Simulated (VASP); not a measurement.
Computed with PBEsol GGA, VASP's PBE PAW potentials (set 64) (plane waves; VASP 6.6.1).

The input files of a VASP run:

**INCAR**
```
SYSTEM = C
PREC = Accurate
ENCUT = 400
EDIFF = 1E-6
NELM = 100
ALGO = Normal
LREAL = .FALSE.
LASPH = .TRUE.
ISMEAR = 0
SIGMA = 0.1
GGA = PS
LWAVE = .FALSE.
LCHARG = .FALSE.
ISIF = 2
```

POSCAR:
```
C
1
    0.0000000000     2.1270000000     3.3480000000
    1.2280000000     0.0000000000     3.3480000000
    1.2280000000     2.1270000000     0.0000000000
C
2
Direct
  0.1517480000   0.8409280000   0.1991210000
  0.8482520000   0.1590720000   0.8008790000
```

**KPOINTS**
```
Automatic mesh
0
Gamma
13 13 13
0 0 0
```

POTCAR, in this order: C (PBE.64 set). Program: vasp_std.

Output of the run:

### OSZICAR
```
       N       E                     dE             d eps       ncg     rms          rms(c)
DAV:   1    -0.527604909395E+01   -0.52760E+01   -0.38199E+03 18752   0.722E+02
DAV:   2    -0.199621032991E+02   -0.14686E+02   -0.13876E+02 26720   0.989E+01
DAV:   3    -0.201141807954E+02   -0.15208E+00   -0.15199E+00 21664   0.115E+01
DAV:   4    -0.201145944246E+02   -0.41363E-03   -0.41362E-03 29240   0.568E-01
DAV:   5    -0.201145945374E+02   -0.11289E-06   -0.11303E-06 21456   0.751E-03    0.677E+00
DAV:   6    -0.191198082510E+02    0.99479E+00   -0.10943E+00 21152   0.765E+00    0.389E+00
DAV:   7    -0.188113786793E+02    0.30843E+00   -0.10935E+00 23976   0.761E+00    0.107E+00
DAV:   8    -0.188124823659E+02   -0.11037E-02   -0.13598E-02 19920   0.109E+00    0.847E-02
DAV:   9    -0.188124035782E+02    0.78788E-04   -0.56752E-04 27312   0.209E-01    0.522E-02
DAV:  10    -0.188124563223E+02   -0.52744E-04   -0.66801E-05 21128   0.753E-02    0.199E-02
DAV:  11    -0.188124622664E+02   -0.59441E-05   -0.81759E-06 23784   0.274E-02    0.325E-03
DAV:  12    -0.188124626771E+02   -0.41063E-06   -0.15743E-06 20008   0.111E-02
   1 F= -.18812463E+02 E0= -.18812446E+02  d E =-.332907E-04
```

File OUTCAR:
```
------------------------ aborting loop because EDIFF is reached ----------------------------------------
  FORCE on cell =-STRESS in cart. coord.  units (eV):
  Direction    XX          YY          ZZ          XY          YZ          ZX
  --------------------------------------------------------------------------------------
  Total        2.4523563      0.1424506     -0.1428440      1.6210054      0.2252269      0.3226792
  in kB      224.6533223     13.0494864    -13.0855291    148.4956575     20.6323914     29.5597150
  external PRESSURE =      74.8724265 kB  Pullay stress =       0.0000000 kB
  volume of cell :       17.49
      direct lattice vectors                 reciprocal lattice vectors
     0.000000000  2.127000000  3.348000000    -0.407166124  0.235072873  0.149342891
     1.228000000  0.000000000  3.348000000     0.407166124 -0.235072873  0.149342891
     1.228000000  2.127000000  0.000000000     0.407166124  0.235072873 -0.149342891
 POSITION                                       TOTAL-FORCE (eV/Angst)
 -----------------------------------------------------------------------------------
      1.27718      0.74630      3.32348        -6.538507     -4.443986      0.716339
      1.17882      3.50770      3.37252         6.538507      4.443986     -0.716339
 -----------------------------------------------------------------------------------
    total drift:                               -0.000000     -0.000000     -0.000000
  FREE ENERGIE OF THE ION-ELECTRON SYSTEM (eV)
  ---------------------------------------------------
  free  energy   TOTEN  =       -18.8124626771 eV

  energy  without entropy=      -18.8124293864  energy(sigma->0) =      -18.81244603
```
(Selected blocks of OUTCAR.)

OUTCAR:
```
 val. band max:        4.3201890357   @ k =  -0.4615  -0.1538   0.3846

 cond. band min:       4.5730862395   @ k =   0.3077  -0.4615   0.3846


 Fermi energy:         4.4598297828

 k-point     1 :       0.0000    0.0000    0.0000
  band No.  band energies     occupation
      1     -15.0504      2.00000
      2      -1.9966      2.00000
      3       0.0180      2.00000
      4       3.6619      2.00000
      5       8.6641      0.00000
      6      10.7065      0.00000
      7      15.1572      0.00000
      8      16.4103      0.00000

 k-point     2 :       0.0769    0.0000    0.0000
  band No.  band energies     occupation
      1     -14.9044      2.00000
      2      -1.8755      2.00000
      3      -0.2838      2.00000
      4       3.0644      2.00000
      5       8.8928      0.00000
      6      10.9328      0.00000
      7      15.7697      0.00000
      8      15.9363      0.00000

 k-point     3 :      -0.0769   -0.0769   -0.0769
  band No.  band energies     occupation
      1     -14.9076      2.00000
      2      -1.8644      2.00000
      3      -0.3916      2.00000
      4       3.1424      2.00000
      5       8.9095      0.00000
      6      11.5304      0.00000
      7      14.9358      0.00000
      8      15.8008      0.00000

 k-point     4 :      -0.0000   -0.0000    0.0769
  band No.  band energies     occupation
      1     -14.9076      2.00000
      2      -1.8658      2.00000
      3      -0.3889      2.00000
      4       3.1421      2.00000
      5       8.9023      0.00000
      6      11.5312      0.00000
      7      14.9394      0.00000
      8      15.8105      0.00000

 k-point     5 :       0.0000    0.0769    0.0000
  band No.  band energies     occupation
      1     -14.9044      2.00000
      2      -1.8750      2.00000
      3      -0.2854      2.00000
      4       3.0640      2.00000
      5       8.8973      0.00000
      6      10.9352      0.00000
      7      15.7701      0.00000
...
```

At this cut-off the stress carries a Pulay error, which pulls relaxed volumes low.

The band edges are only those on the 13×13×13 mesh, which misses the corners (K) of the layers' Brillouin zone, near which graphite's bands meet. The apparent gap between them is therefore no evidence of a semiconductor.

The structure is graphite-like carbon (flat honeycomb layers before the displacement), from a measured C entry of the Crystallography Open Database, whose conditions weren't checked. The cell was not relaxed at this level, atoms are displaced from their ideal sites.
